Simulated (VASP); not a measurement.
Calculation: optB88-vdW, VASP's PBE PAW potentials (set 64) (plane waves; VASP).

The input files of a VASP run:

### INCAR
```
# general
SYSTEM   = MgSe
PREC     = Accurate
ENCUT    = 520   # plane-wave cut-off (eV)
LREAL    = F   # projection in real space or not
LASPH    = T   # aspherical one-centre terms
ICHARG   = 11

# electronic loop
EDIFF    = 1E-7
NELM     = 100   # most electronic steps
ALGO     = Normal   # blocked Davidson
LMAXMIX  = 4

# smearing
ISMEAR   = 0
SIGMA    = 0.05   # width (eV)

# functional
GGA      = BO
LUSE_VDW = T
AGGAC    = 0.0
PARAM1   = 0.1833333333
PARAM2   = 0.22

# output
LWAVE    = F
LCHARG   = F
LORBIT   = 11   # lm-projected
```

File KPOINTS:
```
k-points along high-symmetry lines
15
Line-mode
Reciprocal
  0.000000   0.000000   0.000000 ! GAMMA
  0.500000  -0.000000   0.500000 ! X

  0.500000  -0.000000   0.500000 ! X
  0.625000   0.250000   0.625000 ! U

  0.375000   0.375000   0.750000 ! K
  0.000000   0.000000   0.000000 ! GAMMA

  0.000000   0.000000   0.000000 ! GAMMA
  0.500000   0.500000   0.500000 ! L

  0.500000   0.500000   0.500000 ! L
  0.500000   0.250000   0.750000 ! W

  0.500000   0.250000   0.750000 ! W
  0.500000  -0.000000   0.500000 ! X
```

**POSCAR**
```
MgSe
2.7448760
  0.0000000000   0.9999999898   0.9999999898
  0.9999999898   0.0000000000   0.9999999898
  0.9999999898   0.9999999898   0.0000000000
Mg Se
1 1
Cartesian
  0.0000000000   0.0000000000   0.0000000000
  0.9999999898   0.9999999898   0.9999999898
```

POTCAR, in this order: Mg Se (PBE.64 set). Program: vasp_std. Read from the step before: CHGCAR.

Output

### OSZICAR
```
       N       E                     dE             d eps       ncg     rms          rms(c)
DAV:   1     0.258236395065E+02    0.25824E+02   -0.34850E+03  1456   0.791E+02
DAV:   2    -0.255277808016E+01   -0.28376E+02   -0.26879E+02  1936   0.945E+01
DAV:   3    -0.346803508343E+01   -0.91526E+00   -0.91526E+00  1728   0.236E+01
DAV:   4    -0.347120690208E+01   -0.31718E-02   -0.31718E-02  2400   0.159E+00
DAV:   5    -0.347120973727E+01   -0.28352E-05   -0.28352E-05  1848   0.333E-02
DAV:   6    -0.347120975219E+01   -0.14922E-07   -0.14922E-07  2336   0.191E-03
   1 F= -.34712098E+01 E0= -.34712098E+01  d E =-.131381E-14
```

File OUTCAR:
```
 val. band max:        2.9451699360   @ k =   0.0000   0.0000   0.0000

 cond. band min:       4.7671180056   @ k =   0.5000   0.0000   0.5000



 k-point     1 :       0.0000    0.0000    0.0000
  band No.  band energies     occupation
      1      -9.8722      2.00000
      2       2.9452      2.00000
      3       2.9452      2.00000
      4       2.9452      2.00000
      5       5.4897      0.00000
      6      10.4802      0.00000
      7      10.4802      0.00000
      8      10.4802      0.00000

 k-point     2 :       0.0357    0.0000    0.0357
  band No.  band energies     occupation
      1      -9.8582      2.00000
      2       2.8030      2.00000
      3       2.9146      2.00000
      4       2.9146      2.00000
      5       5.6527      0.00000
      6      10.3758      0.00000
      7      10.5376      0.00000
      8      10.5376      0.00000

 k-point     3 :       0.0714    0.0000    0.0714
  band No.  band energies     occupation
      1      -9.8165      2.00000
      2       2.4564      2.00000
      3       2.8268      2.00000
      4       2.8268      2.00000
      5       6.0578      0.00000
      6      10.1050      0.00000
      7      10.7045      0.00000
      8      10.7045      0.00000

 k-point     4 :       0.1071    0.0000    0.1071
  band No.  band energies     occupation
      1      -9.7483      2.00000
      2       2.0224      2.00000
      3       2.6921      2.00000
      4       2.6921      2.00000
      5       6.5712      0.00000
      6       9.7461      0.00000
      7      10.9018      0.00000
      8      10.9662      0.00000

 k-point     5 :       0.1429    0.0000    0.1429
  band No.  band energies     occupation
      1      -9.6556      2.00000
      2       1.5662      2.00000
      3       2.5242      2.00000
      4       2.5242      2.00000
      5       7.0803      0.00000
      6       9.3577      0.00000
      7      10.2249      0.00000
      8      11.3025      0.00000
...
```

The density is held fixed in this step, so its total energy and stress have no physical meaning.

The compound is MgSe in the rock salt structure. It was relaxed first.
